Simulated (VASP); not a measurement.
Crystal: Sr4TmSi.

```
Sr Tm Si
1.0
     4.51745    0.00000    0.00000
    -2.25873    3.91223    0.00000
     0.00000    0.00000    9.04577
Sr Tm Si
4 1 1
Cartesian
  2.2587 1.3041 2.5379
  2.2587 1.3041 6.5079
  2.2587 1.3041 0.0000
  0.0000 2.6082 4.5229
  0.0000 0.0000 4.5229
  0.0000 2.6082 0.0000
```

The cell was generated, and may not be a known phase.

```yaml
Program: VASP 6.6.1
Task: relaxation of cell and atoms
Functional: PBE
Potentials_or_basis: VASP PAW PBE potentials, release 64 (Sr_sv, Tm_3, Si), 4f in core
Cutoff: 500 eV
k_mesh: 4 × 4 × 2
Occupations: gaussian, width 0.2 eV
Spin: no spin polarisation
```

At the start: pressure 23.8 GPa; volume 26.64 Å³/atom.

How do energy, volume and symmetry change on relaxing?

Over 13 steps the energy falls by 1197.0 meV/atom and the volume is 55.47 Å³/atom (+108.2 %); space group P-6m2 (No. 187, to 0.1 Å) before and after.

Step by step:
```tsv
step	energy change (eV)	largest force (eV/Å)	pressure (GPa)	volume (Å³)
1	0.0000	1.1725	23.77	159.87
2	-6.5955	0.6733	2.27	269.75
3	-6.8766	0.7051	0.78	297.06
4	-6.8474	0.7348	-1.01	357.07
5	-6.9479	0.7223	-0.24	324.83
6	-6.9483	0.7199	-0.11	320.75
7	-7.0521	0.5082	0.02	319.63
8	-7.1275	0.2214	0.33	317.27
9	-7.1287	0.1854	0.38	316.87
10	-7.1493	0.1825	0.10	325.37
11	-7.1558	0.1823	-0.14	333.62
12	-7.1651	0.1449	-0.10	333.42
13	-7.1817	0.0318	0.02	332.79
```

Final structure:
```cif
data_structure
_symmetry_space_group_name_H-M 'P 1'
_symmetry_Int_Tables_number 1
_cell_length_a 5.5356
_cell_length_b 5.5356
_cell_length_c 12.5407
_cell_angle_alpha 90.000
_cell_angle_beta 90.000
_cell_angle_gamma 120.000
_cell_volume 332.79
loop_
_atom_site_label
_atom_site_type_symbol
_atom_site_fract_x
_atom_site_fract_y
_atom_site_fract_z
_atom_site_occupancy
Sr1 Sr 0.66667 0.33333 0.30954 1
Sr2 Sr 0.66667 0.33333 0.69046 1
Sr3 Sr 0.66667 0.33333 0.00000 1
Sr4 Sr 0.33333 0.66667 0.50000 1
Tm1 Tm 0.00000 0.00000 0.50000 1
Si1 Si 0.33333 0.66667 0.00000 1
```

Caveat: the k points lie up to 0.33 Å⁻¹ apart in the final cell, too coarse for converged energies and pressures of a metal; the volume moved by over 15 % at a fixed basis, so the end points are rough; the highest band is partly filled, so the run has too few bands.

Timing: the PBE cell relaxation behind this (6 atoms in its input) took 7.5 min of wall time on one MPI rank of Intel Xeon 6975P-C (Granite Rapids). Launch command: `mpirun -np 1 vasp_std > vasp.out`. The host was shared with other jobs, which can slow a run.
